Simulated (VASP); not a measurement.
Given:

```yaml
crystal:
  lattice:
    - [0.00000, 2.41834, 2.41834]
    - [2.41834, 0.00000, 2.41834]
    - [2.41834, 2.41834, 0.00000]
  atoms:
    - { symbol: Eu, position: [0.00000, 0.00000, 0.00000] }
    - { symbol: O, position: [0.50000, 0.50000, 0.50000] }
```

All values below come from rev-vdW-DF2, VASP's PBE PAW potentials (set 64) (plane waves; VASP). Settings: 520 eV cut-off, 9×9×9 Γ-centred mesh, Gaussian smearing of 0.050 eV, potentials Eu_2 O.

The 4f electrons are frozen in the core of the lanthanide potential, so 4f levels, which can set the real gap, and their magnetism are missing.

Task: Give the stress tensor in GPa (positive for a compressed cell).

Result: 
```
8.67  0.00  0.00
0.00  8.67  0.00
0.00  0.00  8.67
```
The pressure is its mean diagonal, 8.67 GPa.

The compound is EuO in the rock salt structure. This cell is one point of a volume scan, at 0.94 of the reference volume.
